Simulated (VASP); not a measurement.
Input:

```yaml
crystal:
  lattice:
    - [10.74642, 0.00000, 0.00000]
    - [0.00000, 3.82382, 0.00000]
    - [0.00000, 0.00000, 4.37008]
  atoms:
    - { symbol: Ge, position: [0.12100, 0.25000, 0.11100] }
    - { symbol: Ge, position: [0.87900, 0.75000, 0.88900] }
    - { symbol: Ge, position: [0.37900, 0.75000, 0.61100] }
    - { symbol: Ge, position: [0.62100, 0.25000, 0.38900] }
    - { symbol: Se, position: [0.85400, 0.25000, 0.50000] }
    - { symbol: Se, position: [0.14600, 0.75000, 0.50000] }
    - { symbol: Se, position: [0.64600, 0.75000, 0.00000] }
    - { symbol: Se, position: [0.35400, 0.25000, 0.00000] }
```

All values below come from PBE GGA, VASP's PBE PAW potentials (set 64) (plane waves; VASP 6.6.1). Settings: 300 eV cut-off, 2×3×3 Γ-centred mesh, Gaussian smearing of 0.050 eV, potentials Ge_d Se.

At this cut-off the stress carries a Pulay error, which pulls relaxed volumes low.

Give the stress tensor in GPa (positive for a compressed cell).

```
3.64  0.00  0.00
0.00  4.48  0.00
0.00  0.00  1.33
```
The pressure is its mean diagonal, 3.15 GPa.

The structure comes from a measured GeSe entry (Pnma) of the Crystallography Open Database, whose conditions weren't checked. The cell was not relaxed at this level. The k-mesh is coarse (spacing up to 0.55 per Å, 2π included), so the numbers may not be converged in it.
